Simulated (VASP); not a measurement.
Output of a VASP run:

**OSZICAR**
```
...
RMM:   4    -0.319116266251E+03   -0.51465E-04   -0.12278E-03   391   0.740E-02    0.856E-02
RMM:   5    -0.319116238865E+03    0.27386E-04   -0.30277E-04   367   0.349E-02    0.210E-02
RMM:   6    -0.319116249612E+03   -0.10747E-04   -0.90976E-05   349   0.183E-02    0.154E-02
RMM:   7    -0.319116244333E+03    0.52787E-05   -0.44066E-05   269   0.104E-02
  10 F= -.31911624E+03 E0= -.31911624E+03  d E =-.153687E-01
       N       E                     dE             d eps       ncg     rms          rms(c)
DAV:   1    -0.319119365230E+03   -0.31156E-02   -0.47355E-01   372   0.116E+00    0.363E-01
RMM:   2    -0.319121641003E+03   -0.22758E-02   -0.27582E-02   364   0.342E-01    0.973E-02
RMM:   3    -0.319122235543E+03   -0.59454E-03   -0.62158E-03   386   0.155E-01    0.933E-02
RMM:   4    -0.319122251642E+03   -0.16099E-04   -0.82320E-04   385   0.632E-02    0.670E-02
RMM:   5    -0.319122237661E+03    0.13981E-04   -0.30432E-04   366   0.328E-02    0.149E-02
RMM:   6    -0.319122239798E+03   -0.21363E-05   -0.60997E-05   305   0.161E-02
  11 F= -.31912224E+03 E0= -.31912224E+03  d E =-.599546E-02
       N       E                     dE             d eps       ncg     rms          rms(c)
DAV:   1    -0.319122299127E+03   -0.61466E-04   -0.45776E-02   392   0.361E-01    0.113E-01
RMM:   2    -0.319122537472E+03   -0.23834E-03   -0.28273E-03   364   0.109E-01    0.303E-02
RMM:   3    -0.319122595412E+03   -0.57940E-04   -0.60456E-04   384   0.491E-02    0.314E-02
RMM:   4    -0.319122598032E+03   -0.26201E-05   -0.96716E-05   335   0.205E-02
  12 F= -.31912260E+03 E0= -.31912260E+03  d E =-.635370E-02
       N       E                     dE             d eps       ncg     rms          rms(c)
DAV:   1    -0.319123676702E+03   -0.10813E-02   -0.25260E-01   376   0.844E-01    0.288E-01
RMM:   2    -0.319124976864E+03   -0.13002E-02   -0.15932E-02   364   0.257E-01    0.766E-02
RMM:   3    -0.319125273918E+03   -0.29705E-03   -0.33178E-03   385   0.115E-01    0.682E-02
RMM:   4    -0.319125279991E+03   -0.60726E-05   -0.45480E-04   378   0.468E-02    0.479E-02
RMM:   5    -0.319125273523E+03    0.64671E-05   -0.18792E-04   365   0.254E-02    0.121E-02
RMM:   6    -0.319125272643E+03    0.88046E-06   -0.31923E-05   248   0.121E-02
  13 F= -.31912527E+03 E0= -.31912527E+03  d E =-.267461E-02
       N       E                     dE             d eps       ncg     rms          rms(c)
DAV:   1    -0.319125270923E+03    0.26003E-05   -0.16276E-04   416   0.229E-02    0.848E-03
RMM:   2    -0.319125272601E+03   -0.16783E-05   -0.19387E-05   224   0.866E-03    0.351E-03
RMM:   3    -0.319125272783E+03   -0.18124E-06   -0.26717E-06   198   0.357E-03    0.383E-03
RMM:   4    -0.319125272731E+03    0.51958E-07   -0.23444E-07    79   0.154E-03
  14 F= -.31912527E+03 E0= -.31912527E+03  d E =-.267470E-02
       N       E                     dE             d eps       ncg     rms          rms(c)
DAV:   1    -0.319125551119E+03   -0.27834E-03   -0.70175E-02   376   0.453E-01    0.157E-01
RMM:   2    -0.319125958930E+03   -0.40781E-03   -0.48165E-03   364   0.143E-01    0.385E-02
RMM:   3    -0.319126043924E+03   -0.84995E-04   -0.92331E-04   383   0.635E-02    0.352E-02
RMM:   4    -0.319126044159E+03   -0.23472E-06   -0.13416E-04   379   0.262E-02    0.240E-02
RMM:   5    -0.319126042234E+03    0.19252E-05   -0.48696E-05   306   0.132E-02
  15 F= -.31912604E+03 E0= -.31912604E+03  d E =-.769503E-03
```

### OUTCAR
```
------------------------ aborting loop because EDIFF is reached ----------------------------------------
  FORCE on cell =-STRESS in cart. coord.  units (eV):
  Direction    XX          YY          ZZ          XY          YZ          ZX
  --------------------------------------------------------------------------------------
  Total       19.6745762     19.7364403    -17.1916749      0.0093303     -0.0111603      0.0291761
  in kB       20.6748782     20.7398877    -18.0657403      0.0098046     -0.0117277      0.0306594
  external PRESSURE =       7.7830085 kB  Pullay stress =       0.0000000 kB
  volume of cell :     1524.66
      direct lattice vectors                 reciprocal lattice vectors
    11.703016166  0.000000000  0.000000000     0.085448058  0.049333461  0.000000000
    -5.851508083 10.135108942  0.000000000     0.000000000  0.098666922  0.000000000
     0.000000000  0.000000000 12.854251191     0.000000000  0.000000000  0.077795275
  FREE ENERGIE OF THE ION-ELECTRON SYSTEM (eV)
  ---------------------------------------------------
  free  energy   TOTEN  =      -319.1260422340 eV

  energy  without entropy=     -319.1260422340  energy(sigma->0) =     -319.12604223

 reached required accuracy - stopping structural energy minimisation
```
(Selected blocks of OUTCAR.)

File POSCAR:
```
Ga35P37
1
   11.7030161659    -0.0000000000     0.0000000000
   -5.8515080828    10.1351089419     0.0000000000
    0.0000000000     0.0000000000    12.8542511908
Ga P
35 37
Direct
  0.2222220000   0.1111110000   0.2500250000
  0.1111110000   0.2222220000   0.0000250000
  0.2222220000   0.1111110000   0.7500250000
  0.1111110000   0.2222220000   0.5000250000
  0.2222220000   0.4444440000   0.2500250000
  0.1111110000   0.5555560000   0.0000250000
  0.2222220000   0.4444440000   0.7500250000
  0.1111110000   0.5555560000   0.5000250000
  0.2222220000   0.7777780000   0.2500250000
  0.1111110000   0.8888890000   0.0000250000
  0.2222220000   0.7777780000   0.7500250000
  0.1111110000   0.8888890000   0.5000250000
  0.5555560000   0.1111110000   0.2500250000
  0.4444440000   0.2222220000   0.0000250000
  0.5555560000   0.1111110000   0.7500250000
  0.4444440000   0.2222220000   0.5000250000
  0.5555560000   0.4444440000   0.2500250000
  0.4444440000   0.5555560000   0.0000250000
  0.5555560000   0.4444440000   0.7500250000
  0.5555560000   0.7777780000   0.2500250000
  0.4444440000   0.8888890000   0.0000250000
  0.5555560000   0.7777780000   0.7500250000
  0.4444440000   0.8888890000   0.5000250000
  0.8888890000   0.1111110000   0.2500250000
  0.7777780000   0.2222220000   0.0000250000
  0.8888890000   0.1111110000   0.7500250000
  0.7777780000   0.2222220000   0.5000250000
  0.8888890000   0.4444440000   0.2500250000
  0.7777780000   0.5555560000   0.0000250000
  0.8888890000   0.4444440000   0.7500250000
  0.7777780000   0.5555560000   0.5000250000
  0.8888890000   0.7777780000   0.2500250000
  0.7777780000   0.8888890000   0.0000250000
  0.8888890000   0.7777780000   0.7500250000
  0.7777780000   0.8888890000   0.5000250000
  0.2222220000   0.1111110000   0.4369750000
  0.1111110000   0.2222220000   0.1869750000
  0.2222220000   0.1111110000   0.9369750000
  0.1111110000   0.2222220000   0.6869750000
  0.2234090000   0.4418130000   0.4381680000
  0.1111110000   0.5555560000   0.1869750000
  0.2222220000   0.4444440000   0.9369750000
  0.1111110000   0.5555560000   0.6869750000
  0.2222220000   0.7777780000   0.4369750000
  0.1111110000   0.8888890000   0.1869750000
  0.2222220000   0.7777780000   0.9369750000
  0.1111110000   0.8888890000   0.6869750000
  0.5555560000   0.1111110000   0.4369750000
  0.4444440000   0.2222220000   0.1869750000
  0.5555560000   0.1111110000   0.9369750000
  0.4444440000   0.2222220000   0.6869750000
  0.5572830000   0.4470370000   0.4373760000
  0.4444440000   0.5555560000   0.1869750000
  0.4453610000   0.5545230000   0.4969260000
  0.5555560000   0.4444440000   0.9369750000
  0.4410450000   0.5536260000   0.6876350000
  0.5532190000   0.7810350000   0.4387270000
  0.4444440000   0.8888890000   0.1869750000
  0.5555560000   0.7777780000   0.9369750000
  0.4444440000   0.8888890000   0.6869750000
  0.8888890000   0.1111110000   0.4369750000
  0.7777780000   0.2222220000   0.1869750000
  0.8888890000   0.1111110000   0.9369750000
  0.7777780000   0.2222220000   0.6869750000
  0.8888890000   0.4444440000   0.4369750000
  0.7777780000   0.5555560000   0.1869750000
  0.8888890000   0.4444440000   0.9369750000
  0.7777780000   0.5555560000   0.6869750000
  0.8888890000   0.7777780000   0.4369750000
  0.7777780000   0.8888890000   0.1869750000
  0.8888890000   0.7777780000   0.9369750000
  0.7777780000   0.8888890000   0.6869750000
```

Write an INCAR and KPOINTS that could have produced this output.

This is not unique; one that fits is the input of the run itself, PBE GGA, plane waves, VASP's PBE PAW potentials (set 64).

**KPOINTS**
```
Automatic mesh
0
Gamma
1 1 1
0 0 0
```

**INCAR**
```
! general
SYSTEM   =  Ga35P37
PREC     =  Normal
ENCUT    =  400
LREAL    =  Auto   ! projection in real space or not
LASPH    =  .TRUE.   ! aspherical one-centre terms
ISYM     =  0

! electronic loop
EDIFF    =  1E-5   ! SCF stop (eV)
NELM     =  100   ! most electronic steps
NELMIN   =  4
ALGO     =  Fast
LMAXMIX  =  4   ! l cut-off of mixed one-centre charges

! smearing
ISMEAR   =  0   ! Gaussian
SIGMA    =  0.05   ! width (eV)

! functional
GGA      =  PE   ! PBE

! ions
IBRION   =  2   ! conjugate gradients
NSW      =  60   ! most ionic steps
ISIF     =  2   ! forces and stress, cell fixed
EDIFFG   =  -0.03   ! ionic stop

! output
LWAVE    =  .FALSE.
LCHARG   =  .FALSE.
```

POTCAR, in this order: Ga P (PBE.64 set). Program: vasp_gam.

The supercell is sampled at Γ alone, which is coarse: total energies, pressure and levels can be off, energies of defects by several tenths of an eV.

The cell is a supercell with a defect, built from a database entry that may be metastable or hypothetical: P_Ga. The run is not spin-polarised, so no state with unpaired spins was tried.
